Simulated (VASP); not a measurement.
Given:

```
VN
1.0
    0.00000     2.03795     2.03795
    2.03795     0.00000     2.03795
    2.03795     2.03795     0.00000
V N
1 1
Cartesian
  0.00000   0.00000   0.00000
  2.03795   2.03795   2.03795
```

These are PBEsol GGA, VASP's PBE PAW potentials (set 64) (plane waves; VASP 6.6.1) values and carry that method's errors. Numerical set-up: 600 eV cut-off, 18×18×18 Γ-centred mesh, first-order Methfessel-Paxton smearing of 0.10 eV, potentials V_sv N.

Each row applies one change to this cell, which was relaxed at other settings and keeps the small stress of the first row; at a fixed cut-off the stress holds a Pulay part, so it need not integrate to ΔE exactly. Stress is in GPa, positive when the cell is compressed.

```json
[
 {"change": "none", "ΔE (meV/atom)": "0.0", "σxx": "-0.26", "σyy": "-0.26", "σzz": "-0.26", "largest shear component, with its sign (GPa)": "0.00"},
 {"change": "biaxial strain of +0.5 % in the xy plane", "ΔE (meV/atom)": "1.1", "σxx": "-4.56", "σyy": "-4.56", "σzz": "-1.67", "largest shear component, with its sign (GPa)": "0.00"},
 {"change": "biaxial strain of -0.5 % in the xy plane", "ΔE (meV/atom)": "1.3", "σxx": "4.30", "σyy": "4.30", "σzz": "1.21", "largest shear component, with its sign (GPa)": "0.00"},
 {"change": "biaxial strain of +1.0 % in the xy plane", "ΔE (meV/atom)": "4.5", "σxx": "-8.57", "σyy": "-8.57", "σzz": "-3.06", "largest shear component, with its sign (GPa)": "0.00"},
 {"change": "biaxial strain of -1.0 % in the xy plane", "ΔE (meV/atom)": "5.0", "σxx": "9.11", "σyy": "9.11", "σzz": "2.83", "largest shear component, with its sign (GPa)": "0.00"},
 {"change": "biaxial strain of +1.5 % in the xy plane", "ΔE (meV/atom)": "9.9", "σxx": "-12.29", "σyy": "-12.29", "σzz": "-4.49", "largest shear component, with its sign (GPa)": "0.00"},
 {"change": "biaxial strain of -1.5 % in the xy plane", "ΔE (meV/atom)": "11.3", "σxx": "14.18", "σyy": "14.18", "σzz": "4.63", "largest shear component, with its sign (GPa)": "0.00"},
 {"change": "biaxial strain of +2.0 % in the xy plane", "ΔE (meV/atom)": "17.3", "σxx": "-15.70", "σyy": "-15.70", "σzz": "-6.00", "largest shear component, with its sign (GPa)": "0.00"},
 {"change": "biaxial strain of -2.0 % in the xy plane", "ΔE (meV/atom)": "20.3", "σxx": "19.53", "σyy": "19.53", "σzz": "6.59", "largest shear component, with its sign (GPa)": "0.00"},
 {"change": "biaxial strain of +2.5 % in the xy plane", "ΔE (meV/atom)": "26.5", "σxx": "-18.77", "σyy": "-18.77", "σzz": "-7.60", "largest shear component, with its sign (GPa)": "0.00"},
 {"change": "biaxial strain of -2.5 % in the xy plane", "ΔE (meV/atom)": "32.0", "σxx": "25.21", "σyy": "25.21", "σzz": "8.60", "largest shear component, with its sign (GPa)": "0.00"},
 {"change": "biaxial strain of +3.0 % in the xy plane", "ΔE (meV/atom)": "37.3", "σxx": "-21.58", "σyy": "-21.58", "σzz": "-9.32", "largest shear component, with its sign (GPa)": "0.00"},
 {"change": "biaxial strain of -3.0 % in the xy plane", "ΔE (meV/atom)": "46.7", "σxx": "31.30", "σyy": "31.30", "σzz": "10.57", "largest shear component, with its sign (GPa)": "0.00"}
]
```

Failed runs are left out, and for metals the shear rows, which the mesh's noise covers.

The compound is VN in the rock salt structure, which distorts at low temperature. The run is not spin-polarised, so no magnetic state was tried. VASP warned that the highest band is occupied, so more bands are needed.
